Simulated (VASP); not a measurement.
Data:

```
CELL_PARAMETERS angstrom
      4.23125     0.00000     0.00000
      0.00000     4.23125     0.00000
      0.00000     0.00000     4.23125
ATOMIC_POSITIONS crystal
  Tl 0.00000 0.00000 0.00000
  Br 0.50000 0.50000 0.50000
```

These are vdW-DF2, VASP's PBE PAW potentials (set 64) (plane waves; VASP 6.6.1) values and carry that method's errors. Run with 520 eV cut-off, 7×7×7 Γ-centred mesh, Gaussian smearing of 0.050 eV, potentials Tl_d Br.

Give the stress tensor in GPa (positive for a compressed cell).

```
-1.04   0.00   0.00
 0.00  -1.04   0.00
 0.00   0.00  -1.04
```
The pressure is its mean diagonal, -1.04 GPa.

The compound is TlBr in the CsCl type structure. This cell is one point of a volume scan, at 1.06 of the reference volume.
